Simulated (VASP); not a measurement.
Method: PBEsol GGA, VASP's PBE PAW potentials (set 64) (plane waves; VASP).

VASP input:

File POSCAR:
```
SnO
1
    3.8089122440     0.0000000000     0.0000000000
    0.0000000000     3.8089122440     0.0000000000
    0.0000000000    -0.0000000000     4.7365485649
Sn O
2 2
Direct
  0.5000000000   0.0000000000   0.7563732526
  0.0000000000   0.5000000000   0.2436267474
  0.5000000000   0.5000000000   0.0000000000
  0.0000000000   0.0000000000   0.0000000000
```

File KPOINTS:
```
Automatic mesh
0
Gamma
5 5 4
0 0 0
```

**INCAR**
```
SYSTEM = SnO
PREC = Accurate
ENCUT = 520
EDIFF = 1E-6
NELM = 100
ALGO = Normal
LREAL = .FALSE.
LASPH = .TRUE.
ISMEAR = 0
SIGMA = 0.05
GGA = PS
LMAXMIX = 4
LWAVE = .FALSE.
LCHARG = .FALSE.
IBRION = 2
ISIF = 3
NSW = 60
EDIFFG = -0.02
```

POTCAR, in this order: Sn_d O (PBE.64 set). Program: vasp_std.

What VASP printed:

**OSZICAR**
```
       N       E                     dE             d eps       ncg     rms          rms(c)
DAV:   1     0.397420024298E+03    0.39742E+03   -0.20838E+04   872   0.259E+03
DAV:   2     0.260211847157E+02   -0.37140E+03   -0.36568E+03   952   0.569E+02
DAV:   3    -0.254782880346E+02   -0.51499E+02   -0.50108E+02  1024   0.188E+02
DAV:   4    -0.273840656427E+02   -0.19058E+01   -0.19043E+01  1008   0.410E+01
DAV:   5    -0.274366617052E+02   -0.52596E-01   -0.52592E-01  1112   0.675E+00    0.108E+01
DAV:   6    -0.242732849277E+02    0.31634E+01   -0.21532E+01  1440   0.504E+01    0.463E+00
DAV:   7    -0.242436979672E+02    0.29587E-01   -0.19877E+00   992   0.919E+00    0.248E+00
DAV:   8    -0.242337036961E+02    0.99943E-02   -0.55322E-01  1248   0.525E+00    0.102E+00
DAV:   9    -0.242099903810E+02    0.23713E-01   -0.16361E-01  1328   0.400E+00    0.235E-01
DAV:  10    -0.242118467739E+02   -0.18564E-02   -0.17384E-02  1272   0.124E+00    0.187E-01
DAV:  11    -0.242110181444E+02    0.82863E-03   -0.49934E-03  1336   0.689E-01    0.249E-02
DAV:  12    -0.242110765727E+02   -0.58428E-04   -0.55817E-04   912   0.148E-01    0.348E-02
DAV:  13    -0.242110675977E+02    0.89750E-05   -0.47268E-05  1328   0.703E-02    0.533E-03
DAV:  14    -0.242110678228E+02   -0.22506E-06   -0.30215E-06   976   0.139E-02
   1 F= -.24211068E+02 E0= -.24211068E+02  d E =-.242111E+02
```

File OUTCAR:
```
------------------------ aborting loop because EDIFF is reached ----------------------------------------
  FORCE on cell =-STRESS in cart. coord.  units (eV):
  Direction    XX          YY          ZZ          XY          YZ          ZX
  --------------------------------------------------------------------------------------
  Total        0.0180259      0.0180259      0.0385600      0.0000000      0.0000000      0.0000000
  in kB        0.4202854      0.4202854      0.8990495      0.0000000      0.0000000      0.0000000
  external PRESSURE =       0.5798734 kB  Pullay stress =       0.0000000 kB
  volume of cell :       68.72
      direct lattice vectors                 reciprocal lattice vectors
     3.808912244  0.000000000  0.000000000     0.262542147  0.000000000  0.000000000
     0.000000000  3.808912244  0.000000000     0.000000000  0.262542147  0.000000000
     0.000000000  0.000000000  4.736548565     0.000000000  0.000000000  0.211124194
 POSITION                                       TOTAL-FORCE (eV/Angst)
 -----------------------------------------------------------------------------------
      1.90446      0.00000      3.58260         0.000000     -0.000000     -0.001001
      0.00000      1.90446      1.15395        -0.000000      0.000000      0.001001
      1.90446      1.90446      0.00000        -0.000000      0.000000      0.000000
      0.00000      0.00000      0.00000        -0.000000     -0.000000      0.000000
 -----------------------------------------------------------------------------------
    total drift:                                0.000000      0.000000      0.000000
  FREE ENERGIE OF THE ION-ELECTRON SYSTEM (eV)
  ---------------------------------------------------
  free  energy   TOTEN  =       -24.2110678228 eV

  energy  without entropy=      -24.2110678049  energy(sigma->0) =      -24.21106781

 reached required accuracy - stopping structural energy minimisation
```
(Selected blocks of OUTCAR.)

Without a dispersion term in the relaxation, distances and binding between the weakly bound layers, chains or molecules are unreliable, and so is what depends on them.

The compound is SnO in the litharge structure. It was relaxed first. The start is the result of an earlier pass.
